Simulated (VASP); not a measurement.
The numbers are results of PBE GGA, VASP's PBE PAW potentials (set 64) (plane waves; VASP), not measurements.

Input for VASP

**POSCAR**
```
TaS2
1
    3.3544440000     0.0000000000     0.0000000000
   -1.6772220000     2.9050340000     0.0000000000
    0.0000000000     0.0000000000     6.1161690000
Ta S
1 2
Direct
  0.0000000000   0.0000000000   0.0000000000
  0.6666670000   0.3333330000   0.7542800000
  0.3333330000   0.6666670000   0.2457200000
```

KPOINTS:
```
kpoints
0
G
9 9 5
```

**INCAR**
```
# general
SYSTEM   =  TaS2
PREC     =  Accurate
ENCUT    =  300
LREAL    =  .False.
LASPH    =  .True.

# electronic loop
EDIFF    =  1E-6
NELM     =  100
ALGO     =  Normal
LMAXMIX  =  6

# smearing
ISMEAR   =  -1
SIGMA    =  0.136

# functional
GGA      =  PE

# ions
ISIF     =  2

# output
LWAVE    =  .False.
LCHARG   =  .False.
```

POTCAR, in this order: Ta_pv S (PBE.64 set). Program: vasp_std.

At this cut-off the stress carries a Pulay error, which pulls relaxed volumes low. Unless said otherwise, spin-orbit coupling is left out, though it shifts the bands of the heavy elements here.

**Question.** What does the run give for the energy per atom (σ→0), pressure, band gap (on the k-mesh)?

**Answer.** 
```json
{
 "energy per atom (σ→0)": "-7.701 eV/atom",
 "band gap (on the k-mesh)": "none (metal, semimetal or under 0.01 eV)",
 "pressure": "43.5 kbar"
}
```

### OSZICAR
```
...
DAV:   8    -0.231490182188E+02    0.89990E-02   -0.12968E-01  1969   0.249E+00    0.938E-01
DAV:   9    -0.231469610989E+02    0.20571E-02   -0.84325E-03  1915   0.673E-01    0.401E-01
DAV:  10    -0.231468573345E+02    0.10376E-03   -0.31938E-03  1927   0.374E-01    0.892E-02
DAV:  11    -0.231468938661E+02   -0.36532E-04   -0.19347E-04  2025   0.943E-02    0.376E-02
DAV:  12    -0.231469259474E+02   -0.32081E-04   -0.49128E-05  1948   0.546E-02    0.192E-02
DAV:  13    -0.231469267415E+02   -0.79405E-06   -0.13787E-05  2060   0.263E-02    0.392E-03
DAV:  14    -0.231469271260E+02   -0.38455E-06   -0.10236E-06  1324   0.752E-03
   1 F= -.23146927E+02 E0= -.23104129E+02  d E =-.855954E-01
```

The structure comes from a computed database's TaS2 entry; how it stands against other phases isn't given here. It is the undistorted 1T polytype: one formula unit can't hold the charge-density wave that 1T-TaS2 forms on cooling, which changes its bands at the Fermi level. The cell was not relaxed at this level. The electron count is odd and the run is not spin-polarised, which forces a metal.
